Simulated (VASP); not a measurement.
# Sc2TlSb (P1) in VASP: further runs

One crystal, Sc2TlSb, is run at these levels: r2SCAN, r2SCAN+U; tasks: single point.

Program: VASP 6.6.1. These are calculated values, not measurements. Logs are shortened: lines on timing, memory, paths and dates and some standing lists are left out, and cuts for length are marked.

### 1 The structure

The typed cell holds 8 atoms: a = 6.059 Å, b = 6.049 Å, c = 5.781 Å, α = 89.67°, β = 92.02°, γ = 77.08°.

The cell was built by a generator and needn't be a form met in nature.

### 2 Single point, r2SCAN

INCAR reads:

```
  ALGO = Normal
  EDIFF = 1E-7
  ENCUT = 520
  ISIF = 2
  ISMEAR = -1
  LASPH = True
  LCHARG = False
  LMIXTAU = True
  LREAL = False
  LWAVE = False
  METAGGA = R2SCAN
  NBANDS = 50
  NELM = 60
  PREC = Accurate
  SIGMA = 0.1
```

KPOINTS reads:

```
k-points
0
Gamma
  3 3 3
```

POSCAR reads:

```
Sc2TlSb
1.0
    4.7376528500      3.7748911700      0.1076550400
    4.7323352600     -3.7681950600     -0.0175187600
   -0.0542195200     -0.0948242600     -5.7804089000
Sc Tl Sb
4 2 2
Direct
    0.6820840000      0.0019040000      0.8361820000
    0.2883590000      0.0076840000      0.2657320000
    0.9426420000      0.7068550000      0.2480470000
    0.9342080000      0.3257380000      0.7260830000
    0.4709700000      0.5208910000      0.0059070000
    0.4759010000      0.5242610000      0.4813420000
    0.2578820000      0.8067760000      0.7302480000
    0.7605820000      0.2578840000      0.2717340000
```

Potentials or basis: VASP PAW PBE potentials, release 64 (Sc_sv, Tl_d, Sb).

On the command line:

```sh
cat potpaw_PBE.64/Sc_sv/POTCAR potpaw_PBE.64/Tl_d/POTCAR potpaw_PBE.64/Sb/POTCAR > POTCAR
mpirun -np 1 vasp_std > vasp.out
```

OUTCAR:

```text
EDIFF = 1E-7
   ENCUT = 520
   ISIF = 2
   ISMEAR = -1
   LASPH = True
   LREAL = False
   METAGGA = R2SCAN
   NELM = 60
   PREC = Accurate

 ion  position               nearest neighbor table
   1  0.682  0.002  0.836-   4 2.82   8 3.04   7 3.10   3 3.13   5 3.28   7 3.50   5 3.58   6 3.71

   2  0.288  0.008  0.266-   7 2.97   3 3.07   6 3.13   8 3.22   5 3.30   7 3.35   8 3.52   6 3.76

   3  0.943  0.707  0.248-   2 3.07   1 3.13   8 3.16   8 3.27   6 3.40   7 3.46   5 3.49   5 3.54
                             6 3.56
   4  0.934  0.326  0.726-   1 2.82   8 2.86   6 3.06   5 3.28   7 3.31   8 3.41
   5  0.471  0.521  0.006-   7 2.45   8 2.55   6 2.75   6 3.03   4 3.28   1 3.28   2 3.30   3 3.49
                             3 3.54   1 3.58
   6  0.476  0.524  0.481-   7 2.43   8 2.44   5 2.75   5 3.03   4 3.06   2 3.13   3 3.40   3 3.56
                             1 3.71   2 3.76
   7  0.258  0.807  0.730-   6 2.43   5 2.45   2 2.97   1 3.10   4 3.31   2 3.35   3 3.46   1 3.50

   8  0.761  0.258  0.272-   6 2.44   5 2.55   4 2.86   1 3.04   3 3.16   2 3.22   3 3.27   4 3.41
                             2 3.52

  LATTYP: Found a triclinic cell.
 ALAT       =     5.7814408626
 B/A-ratio  =     1.4515205155
 C/A-ratio  =     2.8810652891
 COS(alpha) =     0.0044180204
 COS(beta)  =     0.6771460042
 COS(gamma) =     0.6930961487

  Lattice vectors:

 A1 = (   0.0542195200,   0.0948242600,   5.7804089000)
 A2 = (  -4.6781157400,   3.8630193200,   5.7979276600)
 A3 = (   4.8354567100, -11.1216327700,  11.4181252400)

Analysis of symmetry for initial positions (statically):
=====================================================================
 Subroutine PRICEL returns:
 Original cell was already a primitive cell.

 Routine SETGRP: Setting up the symmetry group for a
 triclinic supercell.

 Subroutine GETGRP returns: Found  1 space group operations
 (whereof  1 operations were pure point group operations)
 out of a pool of  2 trial point group operations.

The static configuration has the point symmetry C_1 .

Analysis of symmetry for dynamics (positions and initial velocities):
=====================================================================
 Subroutine PRICEL returns:
 Original cell was already a primitive cell.

 Routine SETGRP: Setting up the symmetry group for a
 triclinic supercell.

 Subroutine GETGRP returns: Found  1 space group operations
 (whereof  1 operations were pure point group operations)
 out of a pool of  2 trial point group operations.

The dynamic configuration has the point symmetry C_1 .

 Subroutine INISYM returns: Found  1 space group operations
 (whereof  1 operations are pure point group operations),
 and found     1 'primitive' translations

----------------------------------------------------------------------------------------

                                     Primitive cell

  volume of cell :     206.3811

  direct lattice vectors                    reciprocal lattice vectors
     4.737652850  3.774891170  0.107655040     0.105533147  0.132549844 -0.003164291
     4.732335260 -3.768195060 -0.017518760     0.105679280 -0.132665896  0.001185049
    -0.054219520 -0.094824260 -5.780408900     0.001645179  0.002870697 -0.173060666

  length of vectors
     6.058609369  6.049346901  5.781440863     0.169460081  0.169616493  0.173092292

  position of ions in fractional coordinates (direct lattice)
     0.682084000  0.001904000  0.836182000
     0.288359000  0.007684000  0.265732000
     0.942642000  0.706855000  0.248047000
     0.934208000  0.325738000  0.726083000
     0.470970000  0.520891000  0.005907000
     0.475901000  0.524261000  0.481342000
     0.257882000  0.806776000  0.730248000
     0.760582000  0.257884000  0.271734000

  ion indices of the primitive-cell ions
   primitive index   ion index
                 1           1
                 2           2
                 3           3
                 4           4
                 5           5
                 6           6
                 7           7
                 8           8

----------------------------------------------------------------------------------------

 KPOINTS: k-points

Automatic generation of k-mesh.
 Grid dimensions read from file:
 generate k-points for:    3    3    3

 Generating k-lattice:

  Cartesian coordinates                     Fractional coordinates (reciprocal lattice)
     0.035177716  0.044183281 -0.001054764     0.333333333 -0.000000000  0.000000000
     0.035226427 -0.044221965  0.000395016    -0.000000000  0.333333333  0.000000000
     0.000548393  0.000956899 -0.057686889    -0.000000000  0.000000000  0.333333333

  Length of vectors
     0.056486694  0.056538831  0.057697431

  Shift w.r.t. Gamma in fractional coordinates (k-lattice)
     0.000000000  0.000000000  0.000000000

 Subroutine IBZKPT returns following result:
 ===========================================

 Found     14 irreducible k-points:

 Following reciprocal coordinates:
            Coordinates               Weight
  0.000000  0.000000  0.000000      1.000000
  0.333333 -0.000000  0.000000      2.000000
  0.000000  0.333333 -0.000000      2.000000
  0.333333  0.333333  0.000000      2.000000
 -0.333333  0.333333  0.000000      2.000000
 -0.000000 -0.000000  0.333333      2.000000
  0.333333  0.000000  0.333333      2.000000
 -0.333333  0.000000  0.333333      2.000000
  0.000000  0.333333  0.333333      2.000000
  0.333333  0.333333  0.333333      2.000000
 -0.333333  0.333333  0.333333      2.000000
 -0.000000 -0.333333  0.333333      2.000000
  0.333333 -0.333333  0.333333      2.000000
 -0.333333 -0.333333  0.333333      2.000000
   k-points           NKPTS =     14   k-points in BZ     NKDIM =     14   number of bands    NBANDS=     50
   number of dos      NEDOS =    301   number of ions     NIONS =      8
   total plane-waves  NPLWV = 110592
   dimension x,y,z NGX =    48 NGY =   48 NGZ =   48
   dimension x,y,z NGXF=    96 NGYF=   96 NGZF=   96
   ions per type =               4   2   2
   NGX,Y,Z   is equivalent  to a cutoff of  13.17, 13.19, 13.80 a.u.
   NGXF,Y,Z  is equivalent  to a cutoff of  26.34, 26.38, 27.60 a.u.
 SYSTEM =  unknown system
   PREC   = accura    normal or accurate (medium, high low for compatibility)
   ISTART =      0    job   : 0-new  1-cont  2-samecut
   ICHARG =      2    charge: 1-file 2-atom 10-const
   ISPIN  =      1    spin polarized calculation?
   LNONCOLLINEAR =      F non collinear calculations
   LSORBIT =      F    spin-orbit coupling
   LASPH  =      T    aspherical Exc in radial PAW
   ENCUT  =  520.0 eV  38.22 Ry    6.18 a.u.  11.26 11.25 10.75*2*pi/ulx,y,z
   NELM   =     60;   NELMIN=  2; NELMDL= -5     # of ELM steps
   EDIFF  = 0.1E-06   stopping-criterion for ELM
   LREAL  =      F    real-space projection
   EDIFFG = 0.1E-05   stopping-criterion for IOM
   NSW    =      0    number of steps for IOM
   IBRION =     -1    ionic relax: 0-MD 1-quasi-New 2-CG
   NFREE  =      0    steps in history (QN), initial steepest desc. (CG)
   ISIF   =      2    stress and relaxation
   ISYM   =      2    0-nonsym 1-usesym 2-fastsym
   POTIM  = 0.5000    time-step for ionic-motion
   TEBEG  =    0.0;   TEEND  =   0.0 temperature during run
   PSTRESS=    0.0 pullay stress
   NELECT =      80.0000    total number of electrons
   NUPDOWN=      -1.0000    fix difference up-down
   EMIN   =  10.00;   EMAX   =-10.00  energy-range for DOS
   EFERMI =   0.00;   METHOD = LEGACY
   ISMEAR =    -1;   SIGMA  =   0.10  broadening in eV -4-tet -1-fermi 0-gaus
   EFERMI_NEDOS =   21; number of points for ismear=-14 and -15
   IALGO  =     38    algorithm
   IMIX   =      4    mixing-type and parameters
     AMIX     =   0.40;   BMIX     =  1.00
     AMIX_MAG =   1.60;   BMIX_MAG =  1.00
  volume/ion in A,a.u.               =      25.80       174.09
  Fermi-wavevector in a.u.,A,eV,Ry     =   1.193662  2.255695 19.385988  1.424830
  Thomas-Fermi vector in A             =   2.329671
   LORBIT       =      0    0 simple, 1 ext, 2 COOP (PROOUT), +10 PAW based schemes
   METAGGA = R2SCAN    functional components
   LHFCALC =     F    Hartree Fock is set to
   AEXX    =    0.0000 exact exchange contribution
   IVDW    =     0    specifies the selected vdW correction
   LEPSILON=     F    determine dielectric tensor
   LRPA    =     F    only Hartree local field effects (RPA)
 non-spin polarized calculation
  energy-cutoff  :      520.00
  volume of cell :      206.38
 maximum number of plane-waves:      5566
 NGX is ok and might be reduce to    48
   NGX = 23   NGY = 23   NGZ = 21

 number of electron      80.0000002 magnetization

 Free energy of the ion-electron system (eV)
  ---------------------------------------------------
  ext. energy  EPLUGINS =         0.00000000
  ---------------------------------------------------
  free energy    TOTEN  =      -198.66671776 eV

  energy without entropy =     -198.38223542  energy(sigma->0) =     -198.52447659

 E-fermi :   6.4309     XC(G=0): -10.6702

 val. band max:        6.4247910536   @ k =   0.3333   0.0000   0.3333
 cond. band min:       6.4489731358   @ k =   0.3333  -0.3333   0.3333
 fundamental gap:      0.0241820823
 Fermi energy:         6.4309446884

 k-point     1 :       0.0000    0.0000    0.0000
  band No.  band energies     occupation
      1     -46.0095      2.00000
      2     -45.9055      2.00000
      3     -45.8457      2.00000
      4     -45.7052      2.00000
      5     -23.7225      2.00000
      6     -23.7051      2.00000
[... 42 lines left out ...]
     49       8.3555      0.00000
     50       8.3891      0.00000

 k-point     2 :       0.3333   -0.0000    0.0000
  band No.  band energies     occupation
      1     -46.0093      2.00000
      2     -45.9056      2.00000
      3     -45.8456      2.00000
      4     -45.7052      2.00000
      5     -23.7218      2.00000
      6     -23.7063      2.00000
[... 628 lines left out ...]
 k-point    14 :      -0.3333   -0.3333    0.3333
  band No.  band energies     occupation
      1     -46.0093      2.00000
      2     -45.9054      2.00000
      3     -45.8457      2.00000
      4     -45.7053      2.00000
      5     -23.7221      2.00000
      6     -23.7067      2.00000
[... 42 lines left out ...]
     49       8.0827      0.00000
     50       8.2388      0.00000

------------------------ aborting loop because EDIFF is reached ----------------------------------------

  FORCE on cell =-STRESS in cart. coord.  units (eV):
  Direction    XX          YY          ZZ          XY          YZ          ZX
  --------------------------------------------------------------------------------------
  -------------------------------------------------------------------------------------
  Total       -6.2337128     23.2198710     21.7940309     -2.2246791     -0.0866957      0.8005797
  in kB      -48.3935463    180.2604539    169.1913750    -17.2706238     -0.6730357      6.2150589
  external PRESSURE =     100.3527609 kB  Pullay stress =       0.0000000 kB

 VOLUME and BASIS-vectors are now :
 -----------------------------------------------------------------------------
  energy-cutoff  :      520.00
  volume of cell :      206.38
      direct lattice vectors                 reciprocal lattice vectors
     4.737652850  3.774891170  0.107655040     0.105533147  0.132549844 -0.003164291
     4.732335260 -3.768195060 -0.017518760     0.105679280 -0.132665896  0.001185049
    -0.054219520 -0.094824260 -5.780408900     0.001645179  0.002870697 -0.173060666

 POSITION                                       TOTAL-FORCE (eV/Angst)
 -----------------------------------------------------------------------------------
      3.19515      2.48833     -4.76008        -1.050406     -0.009403      0.471599
      1.38810      1.03437     -1.50513         1.126784     -0.430502      0.488208
      7.79754      0.87128     -1.34472        -0.544623      0.328361     -0.522569
      5.92809      2.23024     -4.10219         1.750234      0.458908     -0.568037
      4.69600     -0.18552      0.00743        -1.015777      0.736848      0.017376
      4.70953     -0.22469     -2.74030        -1.102011     -0.363293     -0.387455
      5.00010     -2.13586     -4.20750         0.943836     -9.516727     -0.549377
      4.80903      1.87359     -1.49337        -0.108036      8.795808      1.050255
 -----------------------------------------------------------------------------------
    total drift:                               -0.000947     -0.001084     -0.000298

  FREE ENERGIE OF THE ION-ELECTRON SYSTEM (eV)
  ---------------------------------------------------
  free  energy   TOTEN  =      -198.6667177559 eV

  energy  without entropy=     -198.3822354158  energy(sigma->0) =     -198.52447659
```

Run time: 6.3 min. Hardware: 1 thread of Intel Xeon 6975P-C (Granite Rapids), shared host; peak memory 0.43 GiB.

What came out:

- Free energy: -198.6667 eV
- Pressure: 10.0 GPa
- Largest force: 9.579 eV/Å
- Band gap on the k mesh: none (metal or under the smearing width)

Forces in eV/Å, atoms in the order of the input:
```
Sc  -1.050 -0.009  0.472
Sc   1.127 -0.431  0.488
Sc  -0.545  0.328 -0.523
Sc   1.750  0.459 -0.568
Tl  -1.016  0.737  0.017
Tl  -1.102 -0.363 -0.387
Sb   0.944 -9.517 -0.549
Sb  -0.108  8.796  1.050
```

Stress tensor (GPa, compression positive):
```
-4.84 -1.73  0.62
-1.73 18.03 -0.07
 0.62 -0.07 16.92
```

Levels at points of the mesh, in eV from the Fermi level:
| k point | band 37 | band 38 | band 39 | band 40 | band 41 | band 42 | band 43 | band 44 |
| --- | --- | --- | --- | --- | --- | --- | --- | --- |
| (0.00, 0.00, 0.00) | -1.50 | -1.43 | -0.47 | -0.01 | 0.12 | 0.46 | 0.56 | 0.72 |

Caveat: the k mesh is coarse (spacing up to 0.36 Å⁻¹), so the values aren't converged; the PAW data sets were made with another functional, which shifts forces and pressure a little.

### 3 Single point, r2SCAN+U

INCAR reads:

```
PREC = Accurate
ENCUT = 520
EDIFF = 1E-7
ISMEAR = -5
SIGMA = 0.1
LREAL = F
LASPH = T
NELM = 150
ALGO = Normal
ISIF = 2
LWAVE = F
LCHARG = F
LMAXMIX = 4
LDAU = T
LDAUTYPE = 2
LDAUL = 2 -1 -1
LDAUU = 6 0 0
LDAUJ = 0 0 0
LDAUPRINT = 1
METAGGA = R2SCAN
LMIXTAU = T
NBANDS = 50
```

KPOINTS reads:

```
Automatic mesh
0
Gamma
  3 3 3
```

POSCAR is that of step 2.

Potentials or basis: VASP PAW PBE potentials, release 64 (Sc_sv, Tl_d, Sb).

On the command line:

```sh
cat potpaw_PBE.64/Sc_sv/POTCAR potpaw_PBE.64/Tl_d/POTCAR potpaw_PBE.64/Sb/POTCAR > POTCAR
mpirun -np 1 vasp_std > vasp.out
```

Run time: 7.3 min. Hardware: 1 thread of Intel Xeon 6975P-C (Granite Rapids), shared host; peak memory 0.43 GiB.

Results (log left out):

* Free energy: -189.1197 eV
* Pressure: 15.4 GPa
* Largest force: 9.510 eV/Å
* Band gap on the k mesh: none (metal or under the smearing width)

Forces on the atoms (eV/Å):
```
Sc  -1.975  0.096  0.703
Sc   1.803 -0.611  0.612
Sc  -1.028  0.434 -0.716
Sc   3.021  0.548 -0.736
Tl  -1.159  0.711  0.073
Tl  -1.366 -0.334 -0.387
Sb   0.909 -9.446 -0.628
Sb  -0.205  8.602  1.081
```

Stress tensor (GPa, compression positive):
```
 2.60 -1.83  1.07
-1.83 22.04 -0.38
 1.07 -0.38 21.53
```

Levels at points of the mesh, in eV from the Fermi level:
```csv
k point,band 36,band 37,band 38,band 39,band 40,band 41,band 42,band 43,band 44,band 45
"(0.00, 0.00, 0.00)",-2.43,-1.92,-1.58,-0.41,-0.23,0.16,0.54,0.63,0.83,1.31
```

Eigenvalues of the final occupation matrices:
```tsv
site	spin	trace	eigenvalues
site 1 d	1	0.36	0.05 0.05 0.07 0.09 0.10
site 1 d	2	0.36	0.05 0.05 0.07 0.09 0.10
site 2 d	1	0.34	0.05 0.05 0.06 0.08 0.09
site 2 d	2	0.34	0.05 0.05 0.06 0.08 0.09
site 3 d	1	0.33	0.04 0.05 0.06 0.07 0.12
site 3 d	2	0.33	0.04 0.05 0.06 0.07 0.12
site 4 d	1	0.35	0.05 0.06 0.07 0.07 0.09
site 4 d	2	0.35	0.05 0.06 0.07 0.07 0.09
```

Caveat: the k mesh is coarse (spacing up to 0.36 Å⁻¹), so the values aren't converged; the PAW data sets were made with another functional, which shifts forces and pressure a little; U without spin polarisation on a metal has little footing; the U is typed as a test and isn't derived for this compound; tetrahedron occupations give inexact forces and stress in metals. The run has no spin-orbit coupling, so splittings on Sb, Tl are missing.

### 4 Single point, r2SCAN

INCAR reads:

```
ALGO = Normal
EDIFF = 1E-7
ENCUT = 520
ISIF = 2
ISMEAR = 1
LASPH = T
LCHARG = T
LELF = T
LMIXTAU = T
LREAL = F
LVHAR = T
LWAVE = F
METAGGA = R2SCAN
NBANDS = 50
NELM = 100
PREC = Accurate
SIGMA = 0.1
```

KPOINTS reads:

```
k-points
0
Gamma
  3 3 3
```

POSCAR is that of step 3.

On the command line:

```sh
cat potpaw_PBE.64/Sc_sv/POTCAR potpaw_PBE.64/Tl_d/POTCAR potpaw_PBE.64/Sb/POTCAR > POTCAR
mpirun -np 1 vasp_std > vasp.out
```

It took 6.7 min on 1 thread of Intel Xeon 6975P-C (Granite Rapids), shared host; peak memory 0.42 GiB.

It converged, with:

- Free energy: -198.5207 eV
- Pressure: 10.0 GPa
- Largest force: 9.588 eV/Å
- Band gap on the k mesh: none (metal or under the smearing width)

Forces on the atoms (eV/Å):
```
Sc  -1.063  0.008  0.482
Sc   1.135 -0.430  0.484
Sc  -0.556  0.312 -0.536
Sc   1.767  0.454 -0.559
Tl  -0.999  0.735  0.008
Tl  -1.103 -0.367 -0.370
Sb   0.953 -9.525 -0.556
Sb  -0.132  8.812  1.047
```

Stress tensor (GPa, compression positive):
```
-4.82 -1.70  0.64
-1.70 17.91 -0.16
 0.64 -0.16 16.78
```

Levels at points of the mesh, in eV from the Fermi level:
```csv
k point,band 37,band 38,band 39,band 40,band 41,band 42,band 43,band 44
"(0.00, 0.00, 0.00)",-1.50,-1.44,-0.48,-0.02,0.11,0.45,0.55,0.71
```

Caveat: the k mesh is coarse (spacing up to 0.36 Å⁻¹), so the values aren't converged; the PAW data sets were made with another functional, which shifts forces and pressure a little. Spin-orbit coupling is left out, which matters for the levels of Sb, Tl.

### 5 Overview

| level | U | smearing | gap on the mesh (eV) | pressure (GPa) | largest force (eV/Å) |
| --- | --- | --- | --- | --- | --- |
| r2SCAN | - | fermi-dirac 0.1 eV | none | 10.0 | 9.58 |
| r2SCAN+U | Sc d U = 6.0 eV | tetrahedron | none | 15.4 | 9.51 |
| r2SCAN | - | methfessel-paxton 0.1 eV | none | 10.0 | 9.59 |

Alike in all rows: task single point; potentials or basis VASP PAW PBE potentials, release 64 (Sc_sv, Tl_d, Sb); no spin polarisation; cell as given; k mesh 3 × 3 × 3; cutoff (eV) 520; the mesh is coarse, so values aren't converged.

Caveats: all runs use coarse meshes; the PAW data sets were made with another functional, which shifts forces and pressure a little; U without spin polarisation on a metal has little footing (some runs); the U is typed as a test and isn't derived for this compound (some runs); tetrahedron occupations give inexact forces and stress in metals (some runs).

Absolute energies hang on the potentials; compare differences alone.
